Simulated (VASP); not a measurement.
A VASP calculation is set up with these files.

**POSCAR**
```
ZrB2
1
    1.5850000000    -2.7453010000     0.0000000000
    1.5850000000     2.7453010000     0.0000000000
    0.0000000000     0.0000000000     3.5300000000
Zr B
1 2
Direct
  0.0287484200   0.0469613592   0.0000000000
  0.3333330000   0.6666670000   0.5000000000
  0.6666670000   0.3333330000   0.5000000000
```

### INCAR
```
SYSTEM = ZrB2
PREC = Accurate
ENCUT = 520
EDIFF = 1E-6
NELM = 100
ALGO = Normal
LREAL = .FALSE.
LASPH = .TRUE.
ISMEAR = 1
SIGMA = 0.1
GGA = PE
LMAXMIX = 4
LWAVE = .FALSE.
LCHARG = .FALSE.
ISIF = 2
IBRION = 2
NSW = 0
EDIFFG = -0.01
```

**KPOINTS**
```
Automatic mesh
0
Gamma
8 8 7
0 0 0
```

POTCAR, in this order: Zr_sv B (PBE.64 set). Program: vasp_std.

Output

### standard output
```
 POSCAR found type information on POSCAR ZrB
 POSCAR found :  2 types and       3 ions
 Reading from existing POTCAR
 Reading from existing POTCAR
 LDA part: xc-table for (Slater+PW92), standard interpolation
 POSCAR, INCAR and KPOINTS ok, starting setup
 WAVECAR not read
 entering main loop
       N       E                     dE             d eps       ncg     rms          rms(c)
DAV:   1     0.105289044088E+03    0.10529E+03   -0.97212E+03  3536   0.138E+03
DAV:   2    -0.217129277421E+02   -0.12700E+03   -0.12291E+03  4109   0.339E+02
DAV:   3    -0.274520425342E+02   -0.57391E+01   -0.56853E+01  6163   0.607E+01
DAV:   4    -0.275537957025E+02   -0.10175E+00   -0.10172E+00  4399   0.765E+00
DAV:   5    -0.275555888208E+02   -0.17931E-02   -0.17931E-02  5574   0.822E-01    0.218E+01
DAV:   6    -0.248969635712E+02    0.26586E+01   -0.78137E+00  4481   0.199E+01    0.886E+00
DAV:   7    -0.248683450314E+02    0.28619E-01   -0.90085E-01  5405   0.620E+00    0.316E+00
DAV:   8    -0.248691860838E+02   -0.84105E-03   -0.92220E-02  4367   0.286E+00    0.781E-01
DAV:   9    -0.248667212065E+02    0.24649E-02   -0.15107E-02  4603   0.103E+00    0.142E-01
DAV:  10    -0.248666841351E+02    0.37071E-04   -0.78425E-04  4531   0.266E-01    0.420E-02
DAV:  11    -0.248666961090E+02   -0.11974E-04   -0.30457E-05  4960   0.645E-02    0.126E-02
DAV:  12    -0.248666962178E+02   -0.10885E-06   -0.17263E-06  2960   0.152E-02
   1 F= -.24866696E+02 E0= -.24866596E+02  d E =-.300650E-03
```

File OUTCAR:
```
------------------------ aborting loop because EDIFF is reached ----------------------------------------
  FORCE on cell =-STRESS in cart. coord.  units (eV):
  Direction    XX          YY          ZZ          XY          YZ          ZX
  --------------------------------------------------------------------------------------
  Total        0.3771089      0.2127284      0.7196557      0.0821329      0.0000000      0.0000000
  in kB       19.6676913     11.0946101     37.5328412      4.2835522      0.0000000      0.0000000
  external PRESSURE =      22.7650475 kB  Pullay stress =       0.0000000 kB
  volume of cell :       30.72
      direct lattice vectors                 reciprocal lattice vectors
     1.585000000 -2.745301000  0.000000000     0.315457413 -0.182129391  0.000000000
     1.585000000  2.745301000  0.000000000     0.315457413  0.182129391  0.000000000
     0.000000000  0.000000000  3.530000000     0.000000000  0.000000000  0.283286119
 POSITION                                       TOTAL-FORCE (eV/Angst)
 -----------------------------------------------------------------------------------
      0.12000      0.05000      0.00000        -1.555973     -0.648272      0.000000
      1.58500      0.91510      1.76500         0.817904      0.363538      0.000000
      1.58500     -0.91510      1.76500         0.738069      0.284734      0.000000
 -----------------------------------------------------------------------------------
    total drift:                               -0.000176     -0.000097     -0.000000
  FREE ENERGIE OF THE ION-ELECTRON SYSTEM (eV)
  ---------------------------------------------------
  free  energy   TOTEN  =       -24.8666962178 eV

  energy  without entropy=      -24.8663955682  energy(sigma->0) =      -24.86659600
```
(Selected blocks of OUTCAR.)

**Question.** The run ends quietly. Is anything wrong with it?

**Answer.** The cause: NSW = 0, so the ions never move. The run ends without an error. Against the sound run, the energy per atom (σ→0) increases by 0.036 eV/atom; the pressure increases by 1.18 GPa; the largest force goes up by 1.683 eV/Å. To mend it, set NSW = 40.

The mended run (PBE GGA, plane waves, VASP's PBE PAW potentials (set 64)) converges, and its OSZICAR ends with
```
   7 F= -.24976128E+02 E0= -.24975979E+02  d E =-.486043E-04
```

The compound is ZrB2 in the AlB2 type structure. The cell was not relaxed at this level, atoms are displaced from their ideal sites.
